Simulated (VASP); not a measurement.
Output of a VASP run:

File OUTCAR:
```
 ion  position               nearest neighbor table
   1  0.250  0.250  0.250-   3 2.76   3 2.76   3 2.76   3 2.76
   2  0.750  0.750  0.750-   3 2.76   3 2.76   3 2.76   3 2.76
   3  0.000  0.000  0.000-   2 2.76   2 2.76   2 2.76   1 2.76   1 2.76   1 2.76   2 2.76   1 2.76
  LATTYP: Found a face centered cubic cell.
 ALAT       =     6.3683440000
 Subroutine PRICEL returns:
 Original cell was already a primitive cell.
 Subroutine GETGRP returns: Found 48 space group operations
The static configuration has the point symmetry O_h .
The dynamic configuration has the point symmetry O_h .
 Subroutine INISYM returns: Found 48 space group operations
 Subroutine IBZKPT returns following result:
 Found     10 irreducible k-points:

 Following reciprocal coordinates:
            Coordinates               Weight
  0.000000  0.000000  0.000000      1.000000
  0.200000  0.000000  0.000000      8.000000
  0.400000  0.000000  0.000000      8.000000
  0.200000  0.200000  0.000000      6.000000
  0.400000  0.200000  0.000000     24.000000
 -0.400000  0.200000  0.000000     24.000000
 -0.200000  0.200000  0.000000     12.000000
  0.400000  0.400000  0.000000      6.000000
 -0.400000  0.400000  0.000000     12.000000
 -0.400000  0.400000  0.200000     24.000000
   k-points           NKPTS =     10   k-points in BZ     NKDIM =     10   number of bands    NBANDS=     14
   number of dos      NEDOS =    301   number of ions     NIONS =      3
   total plane-waves  NPLWV =  21952
   dimension x,y,z NGX =    28 NGY =   28 NGZ =   28
   dimension x,y,z NGXF=    56 NGYF=   56 NGZF=   56
   ions per type =               2   1
   PREC   = accura    normal or accurate (medium, high low for compatibility)
   ISTART =      0    job   : 0-new  1-cont  2-samecut
   ICHARG =      2    charge: 1-file 2-atom 10-const
   ISPIN  =      1    spin polarized calculation?
   LNONCOLLINEAR =      F non collinear calculations
   LSORBIT =      F    spin-orbit coupling
   INIWAV =      1    electr: 0-lowe 1-rand  2-diag
   ENCUT  =  300.0 eV  22.05 Ry    4.70 a.u.   6.36  6.36  6.36*2*pi/ulx,y,z
   NELM   =    100;   NELMIN=  2; NELMDL= -5     # of ELM steps
   EDIFF  = 0.1E-05   stopping-criterion for ELM
   LREAL  =      F    real-space projection
   NLSPLINE    = F    spline interpolate recip. space projectors
   LMAXMIX     =    2 max onsite mixed and CHGCAR
   VOSKOWN=      0    Vosko Wilk Nusair interpolation
   EDIFFG = 0.1E-04   stopping-criterion for IOM
   NSW    =      0    number of steps for IOM
   NBLOCK =      1;   KBLOCK =      1    inner block; outer block
   IBRION =     -1    ionic relax: 0-MD 1-quasi-New 2-CG
   NFREE  =      0    steps in history (QN), initial steepest desc. (CG)
   ISIF   =      2    stress and relaxation
   ISYM   =      2    0-nonsym 1-usesym 2-fastsym
   TEIN   =    0.0    initial temperature
   TEBEG  =    0.0;   TEEND  =   0.0 temperature during run
   SMASS  =  -3.00    Nose mass-parameter (am)
   PSTRESS=    0.0 pullay stress
   NELECT =      20.0000    total number of electrons
   EFERMI =   0.00;   METHOD = LEGACY
   ISMEAR =     0;   SIGMA  =   0.01  broadening in eV -4-tet -1-fermi 0-gaus
   IALGO  =     38    algorithm
   LDIAG  =      T    sub-space diagonalisation (order eigenvalues)
   IMIX   =      4    mixing-type and parameters
     AMIX     =   0.40;   BMIX     =  1.00
     AMIX_MAG =   1.60;   BMIX_MAG =  1.00
     AMIN     =   0.10
   GGA     = PE    functional components
   VOSKOWN =     0    Vosko Wilk Nusair interpolation
   LHFCALC =     F    Hartree Fock is set to
   LHFONE  =     F    Hartree Fock one center treatment
   AEXX    =    0.0000 exact exchange contribution
   IVDW    =     0    specifies the selected vdW correction
   LEPSILON=     F    determine dielectric tensor
   LRPA    =     F    only Hartree local field effects (RPA)
  energy-cutoff  :      300.00
  volume of cell :       64.57
      direct lattice vectors                 reciprocal lattice vectors
     0.000000000  3.184172000  3.184172000    -0.157026693  0.157026693  0.157026693
     3.184172000  0.000000000  3.184172000     0.157026693 -0.157026693  0.157026693
...
```

**OSZICAR**
```
       N       E                     dE             d eps       ncg     rms          rms(c)
DAV:   1     0.120871656916E+03    0.12087E+03   -0.84606E+03   280   0.108E+03
DAV:   2    -0.214683465488E+01   -0.12302E+03   -0.12171E+03   310   0.307E+02
DAV:   3    -0.106444321377E+02   -0.84976E+01   -0.84765E+01   346   0.846E+01
DAV:   4    -0.107506554508E+02   -0.10622E+00   -0.10617E+00   352   0.104E+01
DAV:   5    -0.107530145645E+02   -0.23591E-02   -0.23590E-02   338   0.143E+00    0.384E+00
DAV:   6    -0.996365967059E+01    0.78935E+00   -0.16778E+00   326   0.673E+00    0.321E+00
DAV:   7    -0.990547879653E+01    0.58181E-01   -0.25522E-01   310   0.263E+00    0.204E+00
DAV:   8    -0.991368244332E+01   -0.82036E-02   -0.15361E-02   298   0.125E+00    0.461E-01
DAV:   9    -0.991415252615E+01   -0.47008E-03   -0.15929E-03   358   0.351E-01    0.215E-01
DAV:  10    -0.991540733777E+01   -0.12548E-02   -0.13589E-03   280   0.223E-01    0.503E-02
DAV:  11    -0.991545716572E+01   -0.49828E-04   -0.83459E-05   316   0.983E-02    0.383E-02
DAV:  12    -0.991546342543E+01   -0.62597E-05   -0.26429E-05   280   0.323E-02    0.286E-02
DAV:  13    -0.991546187644E+01    0.15490E-05   -0.34391E-06   364   0.922E-03    0.122E-03
DAV:  14    -0.991546198253E+01   -0.10609E-06   -0.22104E-07   200   0.253E-03
   1 F= -.99154620E+01 E0= -.99154620E+01  d E =-.562940E-87
```

OUTCAR:
```
------------------------ aborting loop because EDIFF is reached ----------------------------------------
  FORCE on cell =-STRESS in cart. coord.  units (eV):
  Direction    XX          YY          ZZ          XY          YZ          ZX
  --------------------------------------------------------------------------------------
  Total        1.2523076      1.2523076      1.2523076      0.0000000      0.0000000     -0.0000000
  in kB       31.0743500     31.0743500     31.0743500      0.0000000      0.0000000     -0.0000000
  external PRESSURE =      31.0743500 kB  Pullay stress =       0.0000000 kB
  volume of cell :       64.57
      direct lattice vectors                 reciprocal lattice vectors
     0.000000000  3.184172000  3.184172000    -0.157026693  0.157026693  0.157026693
     3.184172000  0.000000000  3.184172000     0.157026693 -0.157026693  0.157026693
     3.184172000  3.184172000  0.000000000     0.157026693  0.157026693 -0.157026693
 POSITION                                       TOTAL-FORCE (eV/Angst)
 -----------------------------------------------------------------------------------
      1.59209      1.59209      1.59209         0.000000      0.000000      0.000000
      4.77626      4.77626      4.77626        -0.000000     -0.000000     -0.000000
      0.00000      0.00000      0.00000        -0.000000     -0.000000     -0.000000
 -----------------------------------------------------------------------------------
    total drift:                                0.000000      0.000000      0.000000
  FREE ENERGIE OF THE ION-ELECTRON SYSTEM (eV)
  ---------------------------------------------------
  free  energy   TOTEN  =        -9.9154619825 eV

  energy  without entropy=       -9.9154619825  energy(sigma->0) =       -9.91546198
```
(Selected blocks of OUTCAR.)

### POSCAR
```
Na2S
1
    0.0000000000     3.1841720000     3.1841720000
    3.1841720000     0.0000000000     3.1841720000
    3.1841720000     3.1841720000     0.0000000000
Na S
2 1
Direct
  0.2500000000   0.2500000000   0.2500000000
  0.7500000000   0.7500000000   0.7500000000
  0.0000000000   0.0000000000   0.0000000000
```

### Question
Reconstruct the remaining input files.

### Answer
Several could match; the one computed here: the input of the run itself, PBE GGA, plane waves, VASP's PBE PAW potentials (set 64).

INCAR:
```
! general
SYSTEM = Na2S
PREC   = Accurate
ENCUT  = 300
LREAL  = .FALSE.
LASPH  = .TRUE.

! electronic loop
EDIFF  = 1E-6
NELM   = 100
ALGO   = Normal

! smearing
ISMEAR = 0
SIGMA  = 0.01

! functional
GGA    = PE

! ions
ISIF   = 2

! output
LWAVE  = .FALSE.
LCHARG = .FALSE.
```

### KPOINTS
```
Automatic mesh
0
Gamma
5 5 5
0 0 0
```

POTCAR, in this order: Na_pv S (PBE.64 set). Program: vasp_std.

At this cut-off the stress carries a Pulay error, which pulls relaxed volumes low.

The structure comes from a computed database's Na2S entry; how it stands against other phases isn't given here. The cell was not relaxed at this level, and its volume differs by -5.9 % from the start's.
